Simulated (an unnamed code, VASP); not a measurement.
# W (W wire along [110], 8 atoms a period): VASP beside the unnamed code, part 2 of 2

One calculation is typed for both programs; each brings its own data sets. How far apart do they land? Of the first pair: The structure shown is the start of the unnamed-code relaxation below; VASP solves that cell, so the two are compared at the walk's first step.

VASP 6.6.1 and the unnamed code.

So far: Set-up; the unnamed code: relaxation, PBE; VASP: single point, PBE, start cell, pair 1.

## 4. Differences

Known differences besides the potentials themselves: the data sets hold 112 valence electrons in the unnamed code (on its default PAW (the set named soft_2) files) and 48 in VASP; the cutoff is 420 eV in the unnamed code and 520 eV in VASP. Total energies have different zeros and are not compared.

Forces (eV/Å; atoms numbered as in POSCAR):

```tsv
atom	unnamed code x, y, z	VASP x, y, z
W1	3.035, -2.937, 0.000	3.239, -3.055, 0.000
W2	-1.271, 2.196, 0.000	-1.275, 2.403, 0.000
W3	1.271, -2.196, 0.000	1.275, -2.403, 0.000
W4	-3.035, 2.937, 0.000	-3.239, 3.055, 0.000
W5	3.035, 2.937, 0.000	3.239, 3.055, 0.000
W6	-1.271, -2.196, 0.000	-1.275, -2.403, 0.000
W7	1.271, 2.196, 0.000	1.275, 2.403, 0.000
W8	-3.035, -2.937, 0.000	-3.239, -3.055, 0.000
```

The forces differ by 128 meV/Å r.m.s., which is 6.0 % of the r.m.s. force of 2.130 eV/Å (both taken over all components).

## 5. The unnamed code: relaxation, PBE

This run makes the geometry at which the two programs are then compared. The cell compared in this pair holds 459.99 Å³, against 468.39 Å³ for the pair before.

The structure compared here is the end of the unnamed-code relaxation.

This is the run of step 2 again, met here at its other cell.

## 6. VASP: single point, PBE, cell relaxed in part, pair 2

The same cell, functional, mesh and smearing now go to VASP, with its own data sets.

INCAR

```
SYSTEM = W
PREC = Accurate
ENCUT = 600
EDIFF = 1E-06
NELM = 120
ISMEAR = -1
SIGMA = 0.05
LREAL = .FALSE.
ALGO = Normal
GGA = PE
NBANDS = 32
LASPH = .TRUE.
LORBIT = 11
LWAVE = .FALSE.
LCHARG = .FALSE.
ISIF = 2
GGA_COMPAT = .FALSE.
KPAR = 2
```

POSCAR

```
W
1.0
   11.5550000000      0.0000000000      0.0000000000
    0.0000000000      9.0420000000      0.0000000000
    0.0000000000      0.0000000000      4.4026672400
W
8
Direct
    0.3015524131      0.5891841307      0.0000000000
    0.4337281245      0.3819494286      0.0000000000
    0.5662718755      0.6179984254      0.0000000000
    0.6984475869      0.4107637233      0.0000000000
    0.3015524131      0.4107637233      0.5000000000
    0.4337281245      0.6179984254      0.5000000000
    0.5662718755      0.3819494286      0.5000000000
    0.6984475869      0.5891841307      0.5000000000
```

KPOINTS

```
Automatic mesh
0
Gamma
1 1 18
0 0 0
```

PAW data sets: W (PBE family, release 64).

On the command line:

```console
$ mpirun -np 2 vasp_std
```

Numbers of over 12 decimals in the logs are rounded to 6 here.

The program printed:

```text
[... set-up lines as in an earlier step ...]
 entering main loop
       N       E                     dE             d eps       ncg     rms          rms(c)
DAV:   1     0.243437934444E+03    0.24344E+03   -0.17477E+04   640   0.127E+03
DAV:   2    -0.487563043669E+02   -0.29219E+03   -0.26811E+03   952   0.218E+02
DAV:   3    -0.921766520815E+02   -0.43420E+02   -0.41341E+02   888   0.851E+01
DAV:   4    -0.944722244030E+02   -0.22956E+01   -0.22531E+01   968   0.194E+01
[...]
DAV:  17    -0.859396714275E+02   -0.38456E-04   -0.40830E-05  1016   0.287E-02    0.597E-03
DAV:  18    -0.859396796849E+02   -0.82574E-05   -0.18161E-05   800   0.199E-02    0.402E-03
DAV:  19    -0.859396797266E+02   -0.41693E-07   -0.19188E-06   672   0.580E-03
   1 F= -.85939680E+02 E0= -.85886900E+02  d E =-.105559E+00
```

From OUTCAR (step 6):

```text
  Total       -3.9145809     -3.3611398     -2.4591839      0.0000000      0.0000000      0.0000000
  in kB      -13.6346984    -11.7070331     -8.5654715      0.0000000      0.0000000      0.0000000
  external PRESSURE =     -11.3024010 kB  Pullay stress =       0.0000000 kB

 POSITION                                       TOTAL-FORCE (eV/Angst)
 -----------------------------------------------------------------------------------
      3.48444      5.32740      0.00000         0.413026     -0.423974     -0.000000
      5.01173      3.45359      0.00000        -0.208644      0.504503      0.000000
      6.54327      5.58794      0.00000         0.208644     -0.504503      0.000000
      8.07056      3.71413      0.00000        -0.413026      0.423974      0.000000
      3.48444      3.71413      2.20133         0.413026      0.423974      0.000000
      5.01173      5.58794      2.20133        -0.208644     -0.504503      0.000000
      6.54327      3.45359      2.20133         0.208644      0.504503      0.000000
      8.07056      5.32740      2.20133        -0.413026     -0.423974     -0.000000
 -----------------------------------------------------------------------------------
    total drift:                               -0.000000     -0.000000     -0.000000

  FREE ENERGIE OF THE ION-ELECTRON SYSTEM (eV)
  ---------------------------------------------------
  free  energy   TOTEN  =       -85.9396797266 eV

  energy  without entropy=      -85.8341211625  energy(sigma->0) =      -85.88690044

[... 1 part as in an earlier step ...]

[... 2 further parts left out ...]
[key lines of the parts left out:]
E-fermi :  -0.7522
```

## 7. Side by side

What differs besides the data sets and the points named for the pairs above, as far as they apply: the data sets hold 112 valence electrons in the unnamed code (on its default PAW (the set named soft_2) files) and 48 in VASP; the cutoff is 420 eV in the unnamed code and 600 eV in VASP; the unnamed code's pressure holds a Pulay correction, VASP's none. Total energies have different zeros and are not compared.

Both answers:

```tsv
quantity	unnamed code	VASP	difference
pressure (GPa)	-0.06	-1.13	+1.07
```

Forces (eV/Å; atoms numbered as in POSCAR):

```tsv
atom	unnamed code x, y, z	VASP x, y, z
W1	-0.002, 0.000, 0.000	0.413, -0.424, 0.000
W2	0.002, -0.001, 0.000	-0.209, 0.505, 0.000
W3	-0.002, 0.001, 0.000	0.209, -0.505, 0.000
W4	0.002, 0.000, 0.000	-0.413, 0.424, 0.000
W5	-0.002, 0.000, 0.000	0.413, 0.424, 0.000
W6	0.002, 0.001, 0.000	-0.209, -0.505, 0.000
W7	-0.002, -0.001, 0.000	0.209, 0.505, 0.000
W8	0.002, 0.000, 0.000	-0.413, -0.424, 0.000
```

The forces differ by 330 meV/Å r.m.s., where the r.m.s. force is 0.001 eV/Å in the unnamed code and 0.329 eV/Å in VASP: the atoms lie near their places of rest in the unnamed code, so a percentage would say little (all taken over all components).

## 8. Results

```yaml
r_m_s_force_difference_single_point_pbe_start_cell_pair_1: 6.0 % of the r.m.s. force
r_m_s_force_difference_single_point_pbe_cell_relaxed_in_part_pair_2: 100 % of the r.m.s. force
difference_in_pressure_single_point_pbe_cell_relaxed_in_part_pair_2: 1.1 GPa
```

**Reading.** The r.m.s. force difference is 100 % of the r.m.s. force (single point, PBE, cell relaxed in part, pair 2), beyond the 3 % picked in this series as the mark of a large difference. The data sets hold unlike numbers of valence electrons (112 in the unnamed code and 48 in VASP), so part of the differences may come from the potentials. What causes the difference of the single point, PBE, start cell, pair 1 pair stays open here. By the marks of this series, far apart in the single point, PBE, cell relaxed in part, pair 2 pair: the r.m.s. force difference, 100 % of the r.m.s. force and the difference in pressure, 1.1 GPa. What causes the difference of the single point, PBE, cell relaxed in part, pair 2 pair stays open here. Such differences can come from data sets, numerical settings and the points named under the comparisons, not from the functional's error against experiment.

[Lines on the potential files, build, host, timing and source positions are cut from VASP's logs without a mark.]

[Logs are printed without paths, hosts, clocks, repeated set-up lines and the standing remarks that a program may print on its own settings, such as how far it seeks lower states.]

[Hosts, paths, dates, database ids (printed as entryN), source tags and the programs' standing remarks are cut or masked in the printed files.]

[VASP runs that did not converge can be left out without a line of their own.]
